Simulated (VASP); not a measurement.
Level of theory: LDA (Ceperley-Alder, Perdew-Zunger), VASP's LDA PAW potentials (set 64) (plane waves; VASP).

Input for VASP

**INCAR**
```
! general
SYSTEM  = SrSe
PREC    = Accurate
ENCUT   = 520   ! plane-wave cut-off (eV)
LREAL   = F   ! projection in real space or not
LASPH   = T

! electronic loop
EDIFF   = 1E-7
NELM    = 100   ! most electronic steps
ALGO    = Normal
LMAXMIX = 4

! smearing
ISMEAR  = 0   ! Gaussian
SIGMA   = 0.05   ! width (eV)

! ions
ISIF    = 2

! output
LWAVE   = F
LCHARG  = F
```

POSCAR:
```
SrSe
1
    0.0000000000     3.1266277070     3.1266277070
    3.1266277070     0.0000000000     3.1266277070
    3.1266277070     3.1266277070     0.0000000000
Sr Se
1 1
Direct
  0.0000000000   0.0000000000   0.0000000000
  0.5000000000   0.5000000000   0.5000000000
```

**KPOINTS**
```
Automatic mesh
0
Gamma
8 8 8
0 0 0
```

POTCAR, in this order: Sr_sv Se (LDA.64 set). Program: vasp_std.

The run wrote:

File OSZICAR:
```
       N       E                     dE             d eps       ncg     rms          rms(c)
DAV:   1     0.765765748321E+02    0.76577E+02   -0.74902E+03   696   0.120E+03
DAV:   2    -0.565197766297E+01   -0.82229E+02   -0.76020E+02   864   0.217E+02
DAV:   3    -0.103296318608E+02   -0.46777E+01   -0.46493E+01   928   0.486E+01
DAV:   4    -0.105698325790E+02   -0.24020E+00   -0.23986E+00  1116   0.962E+00
DAV:   5    -0.105721535009E+02   -0.23209E-02   -0.23208E-02   900   0.103E+00    0.161E+01
DAV:   6    -0.103013115450E+02    0.27084E+00   -0.52357E-01   844   0.379E+00    0.103E+01
DAV:   7    -0.102794905734E+02    0.21821E-01   -0.30239E-01  1056   0.343E+00    0.196E+00
DAV:   8    -0.102720719953E+02    0.74186E-02   -0.48855E-02   832   0.111E+00    0.376E-01
DAV:   9    -0.102721353316E+02   -0.63336E-04   -0.15204E-03   888   0.289E-01    0.154E-01
DAV:  10    -0.102721829826E+02   -0.47651E-04   -0.57374E-05   924   0.601E-02    0.214E-02
DAV:  11    -0.102721843021E+02   -0.13195E-05   -0.15236E-05   968   0.248E-02    0.974E-03
DAV:  12    -0.102721847582E+02   -0.45609E-06   -0.18037E-06   916   0.103E-02    0.821E-03
DAV:  13    -0.102721847860E+02   -0.27788E-07   -0.88056E-08   656   0.275E-03
   1 F= -.10272185E+02 E0= -.10272185E+02  d E =-.238941E-19
```

### OUTCAR
```
------------------------ aborting loop because EDIFF is reached ----------------------------------------
  FORCE on cell =-STRESS in cart. coord.  units (eV):
  Direction    XX          YY          ZZ          XY          YZ          ZX
  --------------------------------------------------------------------------------------
  Total       -0.9787895     -0.9787895     -0.9787895      0.0000000      0.0000000     -0.0000000
  in kB      -25.6531908    -25.6531908    -25.6531908      0.0000000      0.0000000     -0.0000000
  external PRESSURE =     -25.6531908 kB  Pullay stress =       0.0000000 kB
  volume of cell :       61.13
      direct lattice vectors                 reciprocal lattice vectors
     0.000000000  3.126627707  3.126627707    -0.159916705  0.159916705  0.159916705
     3.126627707  0.000000000  3.126627707     0.159916705 -0.159916705  0.159916705
     3.126627707  3.126627707  0.000000000     0.159916705  0.159916705 -0.159916705
 POSITION                                       TOTAL-FORCE (eV/Angst)
 -----------------------------------------------------------------------------------
      0.00000      0.00000      0.00000         0.000000      0.000000      0.000000
      3.12663      3.12663      3.12663        -0.000000     -0.000000     -0.000000
 -----------------------------------------------------------------------------------
    total drift:                                0.000000      0.000000      0.000000
  FREE ENERGIE OF THE ION-ELECTRON SYSTEM (eV)
  ---------------------------------------------------
  free  energy   TOTEN  =       -10.2721847860 eV

  energy  without entropy=      -10.2721847860  energy(sigma->0) =      -10.27218479
```
(Selected blocks of OUTCAR.)

The compound is SrSe in the rock salt structure. This cell is one point of a volume scan, at 1.06 of the reference volume.
